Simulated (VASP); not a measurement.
A convergence study with VASP on Dy (hcp): a few settings are varied, all else stays as given below, so the limit is that of these other settings. The cell's lengths are 1 % over those of the tabulated start and one atom is moved, so it is off equilibrium.

```xyz
2
Lattice="1.8130 -3.1401 0.0000 1.8130 3.1401 0.0000 0.0000 0.0000 5.7065" Properties=species:S:1:pos:R:3 pbc="T T T"
Dy     1.8130     1.0467     1.4266
Dy     1.8735    -1.0467     4.2799
```

These are PBE GGA, VASP's PBE PAW potentials (set 64) (plane waves; VASP) values and carry that method's errors. The last row used: ADDGRID = .TRUE., 500 eV cut-off, 13×13×7 Γ-centred mesh, first-order Methfessel-Paxton smearing of 0.10 eV, potentials Dy_3.

The 4f electrons are frozen in the core of the lanthanide potential, so the 4f levels and their magnetism are missing.

```
setting                                         E (eV/atom)  pressure (GPa)  largest force (eV/Å)  plane waves
----------------------------------------------  -----------  --------------  --------------------  -----------
ADDGRID = unset, ENCUT = 200, PREC = Low                  …               …                     …          432
ADDGRID = unset, ENCUT = 200, PREC = Normal         -4.5189           -1.00                 0.061          432
ADDGRID = .TRUE., ENCUT = 200, PREC = Normal        -4.5189           -1.00                 0.061          432
ADDGRID = .TRUE., ENCUT = 200, PREC = Accurate      -4.5189           -1.00                 0.061          432
ADDGRID = unset, ENCUT = 300, PREC = Low            -4.5277           -0.74                 0.061          781
ADDGRID = unset, ENCUT = 300, PREC = Normal         -4.5274           -0.76                 0.061          781
ADDGRID = .TRUE., ENCUT = 300, PREC = Normal        -4.5274           -0.76                 0.061          781
ADDGRID = .TRUE., ENCUT = 300, PREC = Accurate      -4.5274           -0.76                 0.061          781
ADDGRID = unset, ENCUT = 400, PREC = Low            -4.5282           -0.73                     …         1196
ADDGRID = unset, ENCUT = 400, PREC = Normal         -4.5282           -0.73                 0.061         1196
ADDGRID = .TRUE., ENCUT = 400, PREC = Normal        -4.5282           -0.73                 0.061         1196
ADDGRID = .TRUE., ENCUT = 400, PREC = Accurate      -4.5282           -0.73                 0.061         1196
ADDGRID = unset, ENCUT = 500, PREC = Low            -4.5285           -0.73                 0.062         1683
ADDGRID = unset, ENCUT = 500, PREC = Normal         -4.5285           -0.73                 0.061         1683
ADDGRID = .TRUE., ENCUT = 500, PREC = Normal        -4.5285           -0.73                 0.061         1683
ADDGRID = .TRUE., ENCUT = 500, PREC = Accurate      -4.5285           -0.73                 0.061         1683
```

### Question
What belongs in the gaps?

### Answer

- ADDGRID = unset, ENCUT = 400, PREC = Low, largest force (eV/Å): 0.060
- ADDGRID = unset, ENCUT = 200, PREC = Low, E (eV/atom): -4.5198
- ADDGRID = unset, ENCUT = 200, PREC = Low, pressure (GPa): -0.98
- ADDGRID = unset, ENCUT = 200, PREC = Low, largest force (eV/Å): 0.058

Left out are rungs that failed or repeat a setting and relaxations that didn't move; long series are thinned to 24 rows.

The compound is Dy in the hcp structure. The cell was not relaxed at this level, it is distorted from the ideal structure.
